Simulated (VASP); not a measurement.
Computed with PBEsol GGA, VASP's PBE PAW potentials (set 64) (plane waves; VASP 6.6.1).

VASP input:

File KPOINTS:
```
K-points
0
G
 14 14 6
0 0 0
```

File POSCAR:
```
MoSe2
3.2688580
  0.9999998863   0.0000000000   0.0000000000
 -0.4999999431   0.8660252743   0.0000000000
  0.0000000000   0.0000000000   2.2193213436
Mo Se
1 2
direct
  0.0000000000   0.0000000000   0.0000000000
  0.3333330000   0.6666670000   0.2295927398
  0.3333330000   0.6666670000   0.7704072602
```

**INCAR**
```
! general
SYSTEM  = MoSe2
PREC    = Accurate
ENCUT   = 400
LREAL   = .False.
LASPH   = .True.
NBANDS  = 51

! electronic loop
EDIFF   = 1E-7
NELM    = 100
ALGO    = Normal
LMAXMIX = 4

! smearing
ISMEAR  = 0
SIGMA   = 0.01

! functional
GGA     = PS

! output
LWAVE   = .False.
LCHARG  = .False.
NEDOS   = 1001

! other
LOPTICS = .True.
CSHIFT  = 0.1
```

POTCAR, in this order: Mo_sv Se (PBE.64 set). Program: vasp_std.

The dielectric response may not be converged in the k-mesh; for small gaps it tends to come out too large. Without a dispersion term in the relaxation, distances and binding between the weakly bound layers, chains or molecules are unreliable, and so is what depends on them.

Task: Estimate the energy per atom (σ→0).

Result: 
```
Property                        Value
---------------------  --------------
energy per atom (σ→0)  -7.197 eV/atom
```

OSZICAR:
```
...
DAV:  10    -0.215897727585E+02   -0.37909E-03   -0.31100E-04 11036   0.703E-02    0.969E-02
DAV:  11    -0.215899746349E+02   -0.20188E-03   -0.16003E-04 10834   0.379E-02    0.238E-02
DAV:  12    -0.215899981691E+02   -0.23534E-04   -0.27578E-05 11356   0.135E-02    0.158E-02
DAV:  13    -0.215900043335E+02   -0.61644E-05   -0.33703E-06 10851   0.580E-03    0.463E-03
DAV:  14    -0.215900056174E+02   -0.12839E-05   -0.79496E-07 11194   0.230E-03    0.301E-03
DAV:  15    -0.215900057022E+02   -0.84773E-07   -0.72837E-08 11178   0.806E-04
   1 F= -.21590006E+02 E0= -.21590006E+02  d E =-.750950E-21
 imaginary and real dielectric function
```

The structure comes from a computed database's MoSe2 entry (P-6m2); how it stands against other phases isn't given here. The entry is a single layer in a cell with vacuum (c = 17.59 Å). Relaxing the cell first closed the vacuum (c = 7.25 Å, volume -60 %), so this run is neither an isolated layer nor the usual 2H crystal, but a hypothetical bulk stack with each layer directly above the next.
